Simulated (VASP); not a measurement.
# LiTe3P4 (Pm-3m) in VASP: a series of runs, part 2 of 2

VASP 6.6.1.

**3. Single point, PBE (random cell by space group and Wyckoff sites (Pm-3m, No. 221))**

Contents of INCAR:

```
SYSTEM = LiTe3P4
PREC = Accurate
ENCUT = 520
EDIFF = 1E-7
ISMEAR = 0
SIGMA = 0.1
LREAL = .FALSE.
LASPH = .TRUE.
NELM = 60
ALGO = Normal
ISIF = 2
LWAVE = .FALSE.
LCHARG = .TRUE.
GGA = PE
LELF = .TRUE.
LVHAR = .TRUE.
NBANDS = 30
```

Contents of KPOINTS:

```
Automatic mesh
0
G
  4 4 4
  0 0 0
```

Contents of POSCAR:

```
LiTe3P4
1.0
    6.1356442800      0.0000000000      0.0000000000
    0.0000000000      6.1356442800      0.0000000000
    0.0000000000      0.0000000000      6.1356442800
Li Te P
1 3 4
Direct
    0.5000000000      0.5000000000      0.5000000000
    0.0000000000      0.5000000000      0.5000000000
    0.5000000000      0.0000000000      0.5000000000
    0.5000000000      0.5000000000      0.0000000000
    0.5000000000      0.0000000000      0.0000000000
    0.0000000000      0.5000000000      0.0000000000
    0.0000000000      0.0000000000      0.5000000000
    0.0000000000      0.0000000000      0.0000000000
```

Potentials or basis: VASP PAW PBE potentials, release 64 (Li_sv, Te, P).

The run is started by

```sh
> cat potpaw_PBE.64/Li_sv/POTCAR potpaw_PBE.64/Te/POTCAR potpaw_PBE.64/P/POTCAR > POTCAR
> mpirun -np 1 vasp_std > vasp.out
```

OUTCAR:

```text
SYSTEM = LiTe3P4
   PREC = Accurate
   ENCUT = 520
   EDIFF = 1E-7
   ISMEAR = 0
   LREAL = .FALSE.
   LASPH = .TRUE.
   NELM = 60
   ISIF = 2
   GGA = PE

 ion  position               nearest neighbor table
   1  0.500  0.500  0.500-   2 3.07   3 3.07   4 3.07   4 3.07   3 3.07   2 3.07
   2  0.000  0.500  0.500-   1 3.07   6 3.07   7 3.07   6 3.07   7 3.07   1 3.07
   3  0.500  0.000  0.500-   1 3.07   5 3.07   7 3.07   5 3.07   1 3.07   7 3.07
   4  0.500  0.500  0.000-   1 3.07   5 3.07   6 3.07   1 3.07   5 3.07   6 3.07
   5  0.500  0.000  0.000-   3 3.07   4 3.07   3 3.07   4 3.07
   6  0.000  0.500  0.000-   2 3.07   4 3.07   2 3.07   4 3.07
   7  0.000  0.000  0.500-   2 3.07   3 3.07   2 3.07   3 3.07
   8  0.000  0.000  0.000-

  LATTYP: Found a simple cubic cell.
 ALAT       =     6.1356442800

  Lattice vectors:

 A1 = (   6.1356442800,   0.0000000000,   0.0000000000)
 A2 = (   0.0000000000,   6.1356442800,   0.0000000000)
 A3 = (   0.0000000000,   0.0000000000,   6.1356442800)

Analysis of symmetry for initial positions (statically):
=====================================================================
 Subroutine PRICEL returns:
 Original cell was already a primitive cell.

 Routine SETGRP: Setting up the symmetry group for a
 simple cubic supercell.

 Subroutine GETGRP returns: Found 48 space group operations
 (whereof 48 operations were pure point group operations)
 out of a pool of 48 trial point group operations.

The static configuration has the point symmetry O_h .

Analysis of symmetry for dynamics (positions and initial velocities):
=====================================================================
 Subroutine PRICEL returns:
 Original cell was already a primitive cell.

 Routine SETGRP: Setting up the symmetry group for a
 simple cubic supercell.

 Subroutine GETGRP returns: Found 48 space group operations
 (whereof 48 operations were pure point group operations)
 out of a pool of 48 trial point group operations.

The dynamic configuration has the point symmetry O_h .

 Subroutine INISYM returns: Found 48 space group operations
 (whereof 48 operations are pure point group operations),
 and found     1 'primitive' translations

----------------------------------------------------------------------------------------

                                     Primitive cell

  volume of cell :     230.9833

  direct lattice vectors                    reciprocal lattice vectors
     6.135644280  0.000000000  0.000000000     0.162982069  0.000000000  0.000000000
     0.000000000  6.135644280  0.000000000     0.000000000  0.162982069  0.000000000
     0.000000000  0.000000000  6.135644280     0.000000000  0.000000000  0.162982069

  length of vectors
     6.135644280  6.135644280  6.135644280     0.162982069  0.162982069  0.162982069

  position of ions in fractional coordinates (direct lattice)
     0.500000000  0.500000000  0.500000000
     0.000000000  0.500000000  0.500000000
     0.500000000  0.000000000  0.500000000
     0.500000000  0.500000000  0.000000000
     0.500000000  0.000000000  0.000000000
     0.000000000  0.500000000  0.000000000
[... 46 lines left out ...]
  0.500000  0.250000  0.000000     12.000000
  0.500000  0.500000  0.000000      3.000000
  0.250000  0.250000  0.250000      8.000000
  0.500000  0.250000  0.250000     12.000000
  0.500000  0.500000  0.250000      6.000000
  0.500000  0.500000  0.500000      1.000000
   k-points           NKPTS =     10   k-points in BZ     NKDIM =     10   number of bands    NBANDS=     30
   number of dos      NEDOS =    301   number of ions     NIONS =      8
   total plane-waves  NPLWV = 110592
   dimension x,y,z NGX =    48 NGY =   48 NGZ =   48
   dimension x,y,z NGXF=    96 NGYF=   96 NGZF=   96
   ions per type =               1   3   4
   NGX,Y,Z   is equivalent  to a cutoff of  13.01, 13.01, 13.01 a.u.
   NGXF,Y,Z  is equivalent  to a cutoff of  26.01, 26.01, 26.01 a.u.
 SYSTEM =  LiTe3P4
   PREC   = accura    normal or accurate (medium, high low for compatibility)
   ISTART =      0    job   : 0-new  1-cont  2-samecut
   ICHARG =      2    charge: 1-file 2-atom 10-const
   ISPIN  =      1    spin polarized calculation?
   LNONCOLLINEAR =      F non collinear calculations
   LSORBIT =      F    spin-orbit coupling
   LASPH  =      T    aspherical Exc in radial PAW
   ENCUT  =  520.0 eV  38.22 Ry    6.18 a.u.  11.41 11.41 11.41*2*pi/ulx,y,z
   NELM   =     60;   NELMIN=  2; NELMDL= -5     # of ELM steps
   EDIFF  = 0.1E-06   stopping-criterion for ELM
   LREAL  =      F    real-space projection
   EDIFFG = 0.1E-05   stopping-criterion for IOM
   NSW    =      0    number of steps for IOM
   IBRION =     -1    ionic relax: 0-MD 1-quasi-New 2-CG
   NFREE  =      0    steps in history (QN), initial steepest desc. (CG)
   ISIF   =      2    stress and relaxation
   ISYM   =      2    0-nonsym 1-usesym 2-fastsym
   POTIM  = 0.5000    time-step for ionic-motion
   TEBEG  =    0.0;   TEEND  =   0.0 temperature during run
   PSTRESS=    0.0 pullay stress
   NELECT =      41.0000    total number of electrons
   NUPDOWN=      -1.0000    fix difference up-down
   EMIN   =  10.00;   EMAX   =-10.00  energy-range for DOS
   EFERMI =   0.00;   METHOD = LEGACY
   ISMEAR =     0;   SIGMA  =   0.10  broadening in eV -4-tet -1-fermi 0-gaus
   EFERMI_NEDOS =   21; number of points for ismear=-14 and -15
   IALGO  =     38    algorithm
   IMIX   =      4    mixing-type and parameters
     AMIX     =   0.40;   BMIX     =  1.00
     AMIX_MAG =   1.60;   BMIX_MAG =  1.00
  volume/ion in A,a.u.               =      28.87       194.84
  Fermi-wavevector in a.u.,A,eV,Ry     =   0.920045  1.738634 11.517109  0.846484
  Thomas-Fermi vector in A             =   2.045307
   LORBIT       =      0    0 simple, 1 ext, 2 COOP (PROOUT), +10 PAW based schemes
   GGA     = PE    functional components
   LHFCALC =     F    Hartree Fock is set to
   AEXX    =    0.0000 exact exchange contribution
   IVDW    =     0    specifies the selected vdW correction
   LEPSILON=     F    determine dielectric tensor
   LRPA    =     F    only Hartree local field effects (RPA)
 non-spin polarized calculation
 Gauss-broadening in eV      SIGMA  =   0.10
  energy-cutoff  :      520.00
  volume of cell :      230.98
 maximum number of plane-waves:      6239
 NGX is ok and might be reduce to    48
   NGX = 23   NGY = 23   NGZ = 23

 number of electron      41.0000003 magnetization

 Free energy of the ion-electron system (eV)
  ---------------------------------------------------
  ext. energy  EPLUGINS =         0.00000000
  ---------------------------------------------------
  free energy    TOTEN  =       -29.27874104 eV

  energy without entropy =      -29.25639375  energy(sigma->0) =      -29.26756740

 E-fermi :   3.3147     XC(G=0):  -8.7081

 val. band max:        3.3117679742   @ k =   0.5000   0.2500   0.0000
 cond. band min:       3.3534499296   @ k =   0.5000   0.5000   0.2500
 fundamental gap:      0.0416819554
 Fermi energy:         3.3146898446

 k-point     1 :       0.0000    0.0000    0.0000
  band No.  band energies     occupation
      1     -42.5016      2.00000
      2      -8.4148      2.00000
      3      -7.0554      2.00000
      4      -7.0554      2.00000
      5      -5.9090      2.00000
      6      -4.9815      2.00000
[... 319 lines left out ...]
     29       3.2672      1.49820
     30       8.0822      0.00000

------------------------ aborting loop because EDIFF is reached ----------------------------------------

  FORCE on cell =-STRESS in cart. coord.  units (eV):
  Direction    XX          YY          ZZ          XY          YZ          ZX
  --------------------------------------------------------------------------------------
  -------------------------------------------------------------------------------------
  Total      -14.7854477    -14.7854477    -14.7854477      0.0000000      0.0000000     -0.0000000
  in kB     -102.5568192   -102.5568192   -102.5568192      0.0000000      0.0000000     -0.0000000
  external PRESSURE =    -102.5568192 kB  Pullay stress =       0.0000000 kB

 VOLUME and BASIS-vectors are now :
 -----------------------------------------------------------------------------
  energy-cutoff  :      520.00
  volume of cell :      230.98
      direct lattice vectors                 reciprocal lattice vectors
     6.135644280  0.000000000  0.000000000     0.162982069  0.000000000  0.000000000
     0.000000000  6.135644280  0.000000000     0.000000000  0.162982069  0.000000000
     0.000000000  0.000000000  6.135644280     0.000000000  0.000000000  0.162982069

 POSITION                                       TOTAL-FORCE (eV/Angst)
 -----------------------------------------------------------------------------------
      3.06782      3.06782      3.06782         0.000000      0.000000      0.000000
      0.00000      3.06782      3.06782         0.000000      0.000000      0.000000
      3.06782      0.00000      3.06782         0.000000      0.000000      0.000000
      3.06782      3.06782      0.00000         0.000000      0.000000      0.000000
      3.06782      0.00000      0.00000         0.000000      0.000000      0.000000
      0.00000      3.06782      0.00000         0.000000      0.000000      0.000000
      0.00000      0.00000      3.06782         0.000000      0.000000      0.000000
      0.00000      0.00000      0.00000         0.000000      0.000000      0.000000
 -----------------------------------------------------------------------------------
    total drift:                                0.000000      0.000000      0.000000

  FREE ENERGIE OF THE ION-ELECTRON SYSTEM (eV)
  ---------------------------------------------------
  free  energy   TOTEN  =       -29.2787410421 eV

  energy  without entropy=      -29.2563937497  energy(sigma->0) =      -29.26756740
```

It took 70 s on 1 thread of Intel Xeon Platinum 8488C (Sapphire Rapids), shared host; peak memory 0.35 GiB.

What came out:

```
Free energy            : -29.2787 eV
Band gap on the k mesh : none (metal or under the smearing width)
```

Caveat: the cutoff is under 1.25 times the usual one of these potentials, so pressure, stress and relaxed cells hold a basis-set (Pulay) error. Spin-orbit coupling is left out, which matters for the levels of Te.

**4. Single point, PBE (random cell by space group and Wyckoff sites (Pm-3m, No. 221))**

Contents of INCAR:

```
SYSTEM = LiTe3P4
PREC = Accurate ; ENCUT = 520
EDIFF = 1E-7 ; ISMEAR = 0
SIGMA = 0.1 ; LREAL = .FALSE.
LASPH = .TRUE. ; NELM = 100
ALGO = Normal ; ISIF = 2
LWAVE = .FALSE. ; LCHARG = .TRUE.
GGA = PE ; LELF = .TRUE.
LVHAR = .TRUE. ; NBANDS = 30
```

Contents of KPOINTS:

```
Automatic mesh
0
G
  8 8 8
  0 0 0
```

POSCAR: that of step 3 with these lines changed.

```diff
@@ -2,5 +2,5 @@
 1.0
-    6.1356442800      0.0000000000      0.0000000000
-    0.0000000000      6.1356442800      0.0000000000
-    0.0000000000      0.0000000000      6.1356442800
+    5.5328806486      0.0000000000      0.0000000000
+    0.0000000000      5.5328806486      0.0000000000
+    0.0000000000      0.0000000000      5.5328806486
 Li Te P
```

The run is started by

```sh
> cat potpaw_PBE.64/Li_sv/POTCAR potpaw_PBE.64/Te/POTCAR potpaw_PBE.64/P/POTCAR > POTCAR
> mpirun -np 1 vasp_std > vasp.out
```

It took 2.9 min on 1 thread of Intel Xeon Platinum 8488C (Sapphire Rapids), shared host; peak memory 0.35 GiB.

The run converged. Its results:

* Free energy: -31.8570 eV
* Band gap on the k mesh: none (metal or under the smearing width)

Levels at points of the mesh, in eV from the Fermi level:
| k point | band 16 | band 17 | band 18 | band 19 | band 20 | band 21 | band 22 | band 23 | band 24 | band 25 |
| --- | --- | --- | --- | --- | --- | --- | --- | --- | --- | --- |
| (0.00, 0.00, 0.00) | -3.25 | -3.25 | -1.04 | -1.04 | -1.04 | 2.51 | 2.51 | 2.51 | 3.57 | 3.57 |
| (0.50, 0.00, 0.00) | -2.23 | -1.95 | -1.95 | -1.10 | -0.27 | -0.16 | 1.10 | 1.18 | 3.31 | 3.85 |
| (0.50, 0.50, 0.00) | -1.55 | -1.55 | -1.37 | -0.86 | -0.86 | 0.06 | 0.22 | 0.71 | 0.72 | 0.72 |
| (0.50, 0.50, 0.50) | -0.99 | -0.99 | -0.89 | -0.89 | -0.89 | -0.34 | -0.34 | -0.10 | -0.06 | -0.06 |

Caveat: the cutoff is under 1.25 times the usual one of these potentials, so pressure, stress and relaxed cells hold a basis-set (Pulay) error. The run has no spin-orbit coupling, so splittings on Te are missing.
